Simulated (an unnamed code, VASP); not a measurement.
# H4C9 (armchair C ribbon N=9 H2 edges) in two plane-wave programs, part 2 of 3

Wanted: the spread between two codes on one cell, functional and k mesh. Of the first pair: The structure shown is the start of the unnamed-code relaxation below; VASP solves that cell, so the two are compared at the walk's first step.

VASP 6.6.1 and the unnamed code.

So far: The starting structure; the unnamed code: relaxation, PBE.

### Step 3. VASP: single point, PBE, start cell, pair 1

Level of this step: PBE; plane waves and PAW (C, H) (VASP).

The same cell, functional, mesh and smearing now go to VASP, with its own data sets.

Lines of VASP's logs that name or quote its potential files are left out.

File INCAR:

```
SYSTEM = H4C9
PREC = Accurate
ENCUT = 520
EDIFF = 1E-06
NELM = 120
ISMEAR = -1
SIGMA = 0.05
LREAL = .FALSE.
ALGO = Normal
GGA = PE
NBANDS = 60
LORBIT = 11
LWAVE = .FALSE.
LCHARG = .FALSE.
ISIF = 2
LASPH = .TRUE.
GGA_COMPAT = .FALSE.
EFERMI = MIDGAP
KPAR = 4
```

File POSCAR:

```
H4C9
1.0
   17.9810000000      0.0000000000      0.0000000000
    0.0000000000      8.7600000000      0.0000000000
    0.0000000000      0.0000000000      4.2600000000
C H
18 8
Direct
    0.2264321228      0.5000000000      0.0000000000
    0.3632160614      0.5000000000      0.0000000000
    0.5000000000      0.5000000000      0.0000000000
    0.6367839386      0.5000000000      0.0000000000
    0.7735678772      0.5000000000      0.0000000000
    0.2264321228      0.5000000000      0.3333333333
    0.3632160614      0.5000000000      0.3333333333
    0.5000000000      0.5000000000      0.3333333333
    0.6367839386      0.5000000000      0.3333333333
    0.7735678772      0.5000000000      0.3333333333
    0.2948240921      0.5000000000      0.5000000000
    0.4316080307      0.5000000000      0.5000000000
    0.5683919693      0.5000000000      0.5000000000
    0.7051759079      0.5000000000      0.5000000000
    0.2948240921      0.5000000000      0.8333333333
    0.4316080307      0.5000000000      0.8333333333
    0.5683919693      0.5000000000      0.8333333333
    0.7051759079      0.5000000000      0.8333333333
    0.1946442912      0.6004566210      0.4107981221
    0.1946442912      0.3995433790      0.4107981221
    0.8053557088      0.6004566210      0.4107981221
    0.8053557088      0.3995433790      0.4107981221
    0.1946442912      0.6004566210      0.9225352113
    0.1946442912      0.3995433790      0.9225352113
    0.8053557088      0.6004566210      0.9225352113
    0.8053557088      0.3995433790      0.9225352113
```

File KPOINTS:

```
Automatic mesh
0
Gamma
1 1 19
0 0 0
```

PAW data sets: C and H (PBE family, release 64).

The run is started by

```sh
mpirun -np 4 vasp_std
```

Numbers of over 12 decimals in the logs are rounded to 6 here.

The log of the run:

```text
[banner, memory and clock lines left out]
running    4 mpi-ranks, on    1 nodes
 distrk:  each k-point on    1 cores,    4 groups
 distr:  one band on    1 cores,    1 groups

 POSCAR found type information on POSCAR C H
 POSCAR found :  2 types and      26 ions
|                                                                             |
|               ----> ADVICE to this user running VASP <----                  |
|                                                                             |
|     You have a (more or less) 'large supercell' and for larger cells it     |
|     might be more efficient to use real-space projection operators.         |
|     Therefore, try LREAL= Auto in the INCAR file.                           |
|     Mind: For very accurate calculation, you might also keep the            |
|     reciprocal projection scheme (i.e. LREAL=.FALSE.).                      |
|                                                                             |

 LDA part: xc-table for (Slater+PW92), standard interpolation
 POSCAR, INCAR and KPOINTS ok, starting setup
 FFT: planning ... GRIDC
 FFT: planning ... GRID_SOFT
 FFT: planning ... GRID
 WAVECAR not read
 entering main loop
       N       E                     dE             d eps       ncg     rms          rms(c)
DAV:   1     0.626770593775E+03    0.62677E+03   -0.30864E+04  1216   0.104E+03
DAV:   2    -0.101084550370E+03   -0.72786E+03   -0.68663E+03  1788   0.250E+02
DAV:   3    -0.206963433115E+03   -0.10588E+03   -0.10522E+03  1496   0.995E+01
DAV:   4    -0.210310746915E+03   -0.33473E+01   -0.33373E+01  1600   0.220E+01
DAV:   5    -0.210407581050E+03   -0.96834E-01   -0.96706E-01  1736   0.327E+00    0.219E+01
DAV:   6    -0.197090537318E+03    0.13317E+02   -0.16086E+01  1476   0.129E+01    0.123E+01
DAV:   7    -0.192985981002E+03    0.41046E+01   -0.11872E+01  1464   0.107E+01    0.465E+00
DAV:   8    -0.192633033627E+03    0.35295E+00   -0.11157E+00  1544   0.457E+00    0.818E-01
DAV:   9    -0.192594183314E+03    0.38850E-01   -0.24553E-01  1408   0.196E+00    0.606E-01
DAV:  10    -0.192569865877E+03    0.24317E-01   -0.51257E-02  1480   0.852E-01    0.259E-01
DAV:  11    -0.192568906271E+03    0.95961E-03   -0.43328E-03  1464   0.285E-01    0.234E-01
DAV:  12    -0.192578456354E+03   -0.95501E-02   -0.16949E-02  1216   0.478E-01    0.122E-01
DAV:  13    -0.192585380409E+03   -0.69241E-02   -0.49033E-03  1308   0.281E-01    0.661E-02
DAV:  14    -0.192588735936E+03   -0.33555E-02   -0.80752E-04  1308   0.110E-01    0.502E-02
DAV:  15    -0.192590911874E+03   -0.21759E-02   -0.21013E-04  1324   0.721E-02    0.157E-02
DAV:  16    -0.192591861492E+03   -0.94962E-03   -0.14508E-04  1404   0.471E-02    0.129E-02
DAV:  17    -0.192592168695E+03   -0.30720E-03   -0.35003E-05  1400   0.239E-02    0.538E-03
DAV:  18    -0.192592478951E+03   -0.31026E-03   -0.31463E-05  1264   0.152E-02    0.505E-03
DAV:  19    -0.192592549166E+03   -0.70215E-04   -0.68884E-06  1184   0.813E-03    0.138E-03
DAV:  20    -0.192592576287E+03   -0.27121E-04   -0.30585E-06  1096   0.530E-03    0.229E-03
DAV:  21    -0.192592579884E+03   -0.35964E-05   -0.32348E-07   920   0.290E-03    0.364E-04
DAV:  22    -0.192592581430E+03   -0.15469E-05   -0.28129E-07   888   0.215E-03    0.775E-04
DAV:  23    -0.192592582119E+03   -0.68807E-06   -0.85384E-08   848   0.117E-03
   1 F= -.19259258E+03 E0= -.19259258E+03  d E =-.164269E-06
```

From OUTCAR (step 3):

```text
ion  position               nearest neighbor table
   1  0.226  0.500  0.000-  23 1.10  24 1.10  15 1.42   6 1.42
   2  0.363  0.500  0.000-  16 1.42  15 1.42   7 1.42
   3  0.500  0.500  0.000-  16 1.42  17 1.42   8 1.42
   4  0.637  0.500  0.000-  17 1.42  18 1.42   9 1.42
   5  0.774  0.500  0.000-  25 1.10  26 1.10  18 1.42  10 1.42
   6  0.226  0.500  0.333-  19 1.10  20 1.10  11 1.42   1 1.42
   7  0.363  0.500  0.333-  12 1.42  11 1.42   2 1.42
   8  0.500  0.500  0.333-  12 1.42  13 1.42   3 1.42
   9  0.637  0.500  0.333-  13 1.42  14 1.42   4 1.42
  10  0.774  0.500  0.333-  21 1.10  22 1.10  14 1.42   5 1.42
  11  0.295  0.500  0.500-   6 1.42   7 1.42  15 1.42
  12  0.432  0.500  0.500-   7 1.42   8 1.42  16 1.42
  13  0.568  0.500  0.500-   9 1.42   8 1.42  17 1.42
  14  0.705  0.500  0.500-   9 1.42  10 1.42  18 1.42
  15  0.295  0.500  0.833-   1 1.42   2 1.42  11 1.42
  16  0.432  0.500  0.833-   2 1.42   3 1.42  12 1.42
  17  0.568  0.500  0.833-   4 1.42   3 1.42  13 1.42
  18  0.705  0.500  0.833-   4 1.42   5 1.42  14 1.42
  19  0.195  0.600  0.411-   6 1.10
  20  0.195  0.400  0.411-   6 1.10
  21  0.805  0.600  0.411-  10 1.10
  22  0.805  0.400  0.411-  10 1.10
  23  0.195  0.600  0.923-   1 1.10
  24  0.195  0.400  0.923-   1 1.10
  25  0.805  0.600  0.923-   5 1.10
  26  0.805  0.400  0.923-   5 1.10

  LATTYP: Found a simple orthorhombic cell.
 ALAT       =     4.2600000000
 B/A-ratio  =     2.0563380282
 C/A-ratio  =     4.2208920188

 Subroutine GETGRP returns: Found  8 space group operations
 (whereof  4 operations were pure point group operations)

The static configuration has the point symmetry C_2v.
 The point group associated with its full space group is D_2h.

 Found     10 irreducible k-points:

   k-points           NKPTS =     10   k-points in BZ     NKDIM =     10   number of bands    NBANDS=     60

   dimension x,y,z NGX =   140 NGY =   70 NGZ =   32
   dimension x,y,z NGXF=   280 NGYF=  140 NGZF=   64

   ENCUT  =  520.0 eV  38.22 Ry    6.18 a.u.  33.43 16.29  7.92*2*pi/ulx,y,z

   NELECT =      80.0000    total number of electrons

 k-points in reciprocal lattice and weights: Automatic mesh
   0.00000000  0.00000000  0.00000000       0.053
   0.00000000  0.00000000  0.05263158       0.105
   0.00000000  0.00000000  0.10526316       0.105
   0.00000000  0.00000000  0.15789474       0.105
   0.00000000  0.00000000  0.21052632       0.105
   0.00000000  0.00000000  0.26315789       0.105
   0.00000000  0.00000000  0.31578947       0.105
   0.00000000  0.00000000  0.36842105       0.105
   0.00000000  0.00000000  0.42105263       0.105
   0.00000000  0.00000000  0.47368421       0.105

 average (electrostatic) potential at core
       1 -56.5082       2 -56.5312       3 -56.5371       4 -56.5312       5 -56.5082
       6 -56.5082       7 -56.5311       8 -56.5371       9 -56.5311      10 -56.5082
      11 -56.5347      12 -56.5296      13 -56.5296      14 -56.5347      15 -56.5347
      16 -56.5296      17 -56.5296      18 -56.5347      19 -39.8926      20 -39.8926
      21 -39.8926      22 -39.8926      23 -39.8925      24 -39.8925      25 -39.8925
      26 -39.8925

 E-fermi :  -1.0606

 k-point     1 :       0.0000    0.0000    0.0000
  band No.  band energies     occupation
    ...
     36      -4.3478      2.00000
     37      -3.7128      2.00000
     38      -3.0923      2.00000
     39      -1.9772      2.00000
     40      -1.7841      2.00000
     41      -0.3148      0.00000
     42      -0.3100      0.00000
     43       0.3918      0.00000
     44       0.6519      0.00000
     45       0.9983      0.00000
    ...

 k-point     2 :       0.0000    0.0000    0.0526
  band No.  band energies     occupation
    ...
     36      -4.3849      2.00000
     37      -3.6954      2.00000
     38      -3.2030      2.00000
     39      -2.1251      2.00000
     40      -1.8318      2.00000
     41      -0.2698      0.00000
     42      -0.1555      0.00000
     43       0.5254      0.00000
     44       0.6734      0.00000
     45       1.0198      0.00000
    ...

 k-point     3 :       0.0000    0.0000    0.1053
  band No.  band energies     occupation
    ...
     36      -4.4928      2.00000
     37      -3.6483      2.00000
     38      -3.4928      2.00000
     39      -2.4622      2.00000
     40      -1.9642      2.00000
     41      -0.1590      0.00000
     42       0.2161      0.00000
     43       0.7379      0.00000
     44       0.8833      0.00000
     45       1.0844      0.00000
    ...

  Total       17.8435224     -0.5304653     19.5658445      0.0000000      0.0000000      0.0000000
  in kB       42.6052999     -1.2666015     46.7177193      0.0000000      0.0000000      0.0000000
  external PRESSURE =      29.3521393 kB  Pullay stress =       0.0000000 kB

  energy-cutoff  :      520.00
  volume of cell :      671.01
      direct lattice vectors                 reciprocal lattice vectors
    17.981000000  0.000000000  0.000000000     0.055614259  0.000000000  0.000000000
     0.000000000  8.760000000  0.000000000     0.000000000  0.114155251  0.000000000
     0.000000000  0.000000000  4.260000000     0.000000000  0.000000000  0.234741784

 POSITION                                       TOTAL-FORCE (eV/Angst)
 -----------------------------------------------------------------------------------
      4.07148      4.38000      0.00000        -2.098510     -0.000000     -2.658884
      6.53099      4.38000      0.00000         0.070479     -0.000000     -0.729502
      8.99050      4.38000      0.00000         0.000000     -0.000000      0.340934
     11.45001      4.38000      0.00000        -0.070479     -0.000000     -0.729502
     13.90952      4.38000      0.00000         2.098510     -0.000000     -2.658884
      4.07148      4.38000      1.42000        -2.098510     -0.000000      2.658884
      6.53099      4.38000      1.42000         0.070479     -0.000000      0.729502
      8.99050      4.38000      1.42000         0.000000     -0.000000     -0.340934
     11.45001      4.38000      1.42000        -0.070479     -0.000000      0.729502
     13.90952      4.38000      1.42000         2.098510     -0.000000      2.658884
      5.30123      4.38000      2.13000         2.629382     -0.000000      2.217612
      7.76074      4.38000      2.13000        -0.254688     -0.000000     -0.091871
     10.22026      4.38000      2.13000         0.254688     -0.000000     -0.091871
     12.67977      4.38000      2.13000        -2.629382     -0.000000      2.217612
      5.30123      4.38000      3.55000         2.629382     -0.000000     -2.217612
      7.76074      4.38000      3.55000        -0.254688     -0.000000      0.091871
     10.22026      4.38000      3.55000         0.254688     -0.000000      0.091871
     12.67977      4.38000      3.55000        -2.629382     -0.000000     -2.217612
      3.49990      5.26000      1.75000        -0.342554     -0.052866      0.405209
      3.49990      3.50000      1.75000        -0.342554      0.052866      0.405209
     14.48110      5.26000      1.75000         0.342554     -0.052866      0.405209
     14.48110      3.50000      1.75000         0.342554      0.052866      0.405209
      3.49990      5.26000      3.93000        -0.342554     -0.052866     -0.405209
      3.49990      3.50000      3.93000        -0.342554      0.052866     -0.405209
     14.48110      5.26000      3.93000         0.342554     -0.052866     -0.405209
     14.48110      3.50000      3.93000         0.342554      0.052866     -0.405209
 -----------------------------------------------------------------------------------
    total drift:                                0.000000     -0.000000      0.000060

  FREE ENERGIE OF THE ION-ELECTRON SYSTEM (eV)
  ---------------------------------------------------
  free  energy   TOTEN  =      -192.5925821185 eV

  energy  without entropy=     -192.5925819543  energy(sigma->0) =     -192.59258204

 total charge
# of ion       s       p       d       tot
------------------------------------------
    1        0.857   1.897   0.000   2.754
    2        0.864   1.796   0.000   2.660
    3        0.865   1.795   0.000   2.660
    4        0.864   1.796   0.000   2.660
    5        0.857   1.897   0.000   2.754
    6        0.857   1.897   0.000   2.754
    7        0.864   1.796   0.000   2.660
    8        0.865   1.795   0.000   2.660
    9        0.864   1.796   0.000   2.660
   10        0.857   1.897   0.000   2.754
   11        0.867   1.798   0.000   2.665
   12        0.864   1.795   0.000   2.660
   13        0.864   1.795   0.000   2.660
   14        0.867   1.798   0.000   2.665
   15        0.867   1.798   0.000   2.665
   16        0.864   1.795   0.000   2.660
   17        0.864   1.795   0.000   2.660
   18        0.867   1.798   0.000   2.665
   19        0.649   0.044   0.000   0.692
   20        0.649   0.044   0.000   0.692
   21        0.649   0.044   0.000   0.692
   22        0.649   0.044   0.000   0.692
   23        0.649   0.044   0.000   0.692
   24        0.649   0.044   0.000   0.692
   25        0.649   0.044   0.000   0.692
   26        0.649   0.044   0.000   0.692
--------------------------------------------------
tot         20.733  33.081   0.000  53.814

[... 3 further parts left out ...]
```

### Step 4. Differences

Known differences besides the potentials themselves: the cutoff is 420 eV in the unnamed code and 520 eV in VASP. Total energies have different zeros and are not compared.

Forces on 10 of the 26 atoms, those with the largest forces and the largest differences (eV/Å; atoms numbered as in POSCAR):

| atom | unnamed code x, y, z | VASP x, y, z |
| --- | --- | --- |
| C5 | 2.087, 0.000, -2.651 | 2.099, 0.000, -2.659 |
| C6 | -2.087, 0.000, 2.651 | -2.099, 0.000, 2.659 |
| C10 | 2.087, 0.000, 2.651 | 2.099, 0.000, 2.659 |
| C11 | 2.627, 0.000, 2.215 | 2.629, 0.000, 2.218 |
| C14 | -2.627, 0.000, 2.215 | -2.629, 0.000, 2.218 |
| C15 | 2.627, 0.000, -2.215 | 2.629, 0.000, -2.218 |
| C18 | -2.627, 0.000, -2.215 | -2.629, 0.000, -2.218 |
| H24 | -0.329, 0.072, -0.396 | -0.343, 0.053, -0.405 |
| H25 | 0.329, -0.072, -0.396 | 0.343, -0.053, -0.405 |
| H26 | 0.329, 0.072, -0.396 | 0.343, 0.053, -0.405 |

The forces differ by 8.8 meV/Å r.m.s., which is 0.8 % of the r.m.s. force of 1.122 eV/Å (both taken over all components).

(Part 2 of 3 ends here.)

[Lines on the potential files, build, host, timing and source positions are cut from VASP's logs without a mark.]

[Logs are printed without paths, hosts, clocks, repeated set-up lines and the standing remarks that a program may print on its own settings, such as how far it seeks lower states.]

[Hosts, paths, dates, database ids (printed as entryN), source tags and the programs' standing remarks are cut or masked in the printed files.]

[VASP runs that did not converge can be left out without a line of their own.]
